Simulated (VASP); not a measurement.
These are PBE GGA, VASP's PBE PAW potentials (set 64) (plane waves; VASP) values and carry that method's errors.

VASP input:

### INCAR
```
ALGO=Normal
EDIFF=1E-6
ENCUT=400
GGA=PE
ISIF=2
ISMEAR=1
LASPH=.TRUE.
LCHARG=.FALSE.
LMAXMIX=4
LREAL=.FALSE.
LWAVE=.FALSE.
NELM=100
PREC=Accurate
SIGMA=0.1
SYSTEM=Sr(GaH)2
```

### POSCAR
```
Sr(GaH)2
1
    4.3773600000     0.0000000000     0.0000000000
   -2.1886800000     3.7909050000     0.0000000000
    0.0000000000     0.0000000000     4.7211000000
Sr Ga H
1 2 2
Direct
  0.0000000000   0.0000000000   0.0000000000
  0.3333330000   0.6666670000   0.4632100000
  0.6666670000   0.3333330000   0.5367900000
  0.3333330000   0.6666670000   0.1078300000
  0.6666670000   0.3333330000   0.8921700000
```

**KPOINTS**
```
Regular mesh
0
G
7 7 6
```

POTCAR, in this order: Sr_sv Ga_d H (PBE.64 set). Program: vasp_std.

What VASP printed:

### OUTCAR
```
 ion  position               nearest neighbor table
   1  0.000  0.000  0.000-   4 2.58   5 2.58   5 2.58   4 2.58   5 2.58   4 2.58   2 3.34   3 3.34
                             2 3.34   3 3.34   3 3.34   2 3.34   3 3.58   2 3.58   3 3.58   2 3.58
   2  0.333  0.667  0.463-   4 1.68   3 2.55   3 2.55   3 2.55   1 3.34   1 3.34   1 3.34   1 3.58
                             1 3.58   1 3.58
   3  0.667  0.333  0.537-   5 1.68   2 2.55   2 2.55   2 2.55   1 3.34   1 3.34   1 3.34   1 3.58
                             1 3.58   1 3.58
   4  0.333  0.667  0.108-   2 1.68   1 2.58   1 2.58   1 2.58
   5  0.667  0.333  0.892-   3 1.68   1 2.58   1 2.58   1 2.58
  LATTYP: Found a hexagonal cell.
 ALAT       =     4.3773600000
 C/A-ratio  =     1.0785267833
 Subroutine PRICEL returns:
 Original cell was already a primitive cell.
 Subroutine GETGRP returns: Found 12 space group operations
The static configuration has the point symmetry D_3d.
The dynamic configuration has the point symmetry D_3d.
 Subroutine INISYM returns: Found 12 space group operations
 Subroutine IBZKPT returns following result:
 Found     40 irreducible k-points:

 Following reciprocal coordinates:
            Coordinates               Weight
  0.000000  0.000000  0.000000      1.000000
  0.142857  0.000000  0.000000      6.000000
...
```

### OSZICAR
```
       N       E                     dE             d eps       ncg     rms          rms(c)
DAV:   1     0.250433205128E+03    0.25043E+03   -0.16755E+04  1854   0.214E+03
DAV:   2     0.704047657748E+01   -0.24339E+03   -0.23972E+03  2023   0.443E+02
DAV:   3    -0.159919246058E+02   -0.23032E+02   -0.22913E+02  2197   0.124E+02
DAV:   4    -0.168364976180E+02   -0.84457E+00   -0.84369E+00  3226   0.218E+01
DAV:   5    -0.168488258305E+02   -0.12328E-01   -0.12327E-01  2337   0.222E+00    0.147E+01
DAV:   6    -0.163741719714E+02    0.47465E+00   -0.59249E-01  2781   0.831E+00    0.867E+00
DAV:   7    -0.162476173126E+02    0.12655E+00   -0.94228E-01  2375   0.571E+00    0.143E+00
DAV:   8    -0.162478454895E+02   -0.22818E-03   -0.11700E-01  2586   0.246E+00    0.843E-01
DAV:   9    -0.162469441847E+02    0.90130E-03   -0.18590E-02  2659   0.606E-01    0.166E-01
DAV:  10    -0.162470197787E+02   -0.75594E-04   -0.16052E-03  2234   0.209E-01    0.881E-02
DAV:  11    -0.162470470433E+02   -0.27265E-04   -0.10650E-04  3057   0.576E-02    0.106E-02
DAV:  12    -0.162470481122E+02   -0.10689E-05   -0.34683E-06  2066   0.103E-02    0.951E-03
DAV:  13    -0.162470482131E+02   -0.10084E-06   -0.15600E-06  1711   0.985E-03
   1 F= -.16247048E+02 E0= -.16246990E+02  d E =-.174879E-03
```

OUTCAR:
```
------------------------ aborting loop because EDIFF is reached ----------------------------------------
  FORCE on cell =-STRESS in cart. coord.  units (eV):
  Direction    XX          YY          ZZ          XY          YZ          ZX
  --------------------------------------------------------------------------------------
  Total        0.4844451      0.4844451      0.4766417      0.0000000      0.0000000      0.0000000
  in kB        9.9073340      9.9073342      9.7477468      0.0000000      0.0000000      0.0000000
  external PRESSURE =       9.8541384 kB  Pullay stress =       0.0000000 kB
  volume of cell :       78.34
      direct lattice vectors                 reciprocal lattice vectors
     4.377360000  0.000000000  0.000000000     0.228448197  0.131894627  0.000000000
    -2.188680000  3.790905000  0.000000000     0.000000000  0.263789253  0.000000000
     0.000000000  0.000000000  4.721100000     0.000000000  0.000000000  0.211815043
  FREE ENERGIE OF THE ION-ELECTRON SYSTEM (eV)
  ---------------------------------------------------
  free  energy   TOTEN  =       -16.2470482131 eV

  energy  without entropy=      -16.2468733340  energy(sigma->0) =      -16.24698992
```
(Selected blocks of OUTCAR.)

The structure comes from a computed database's Ga2SrH2 entry (P-3m1); how it stands against other phases isn't given here. The cell was not relaxed at this level.
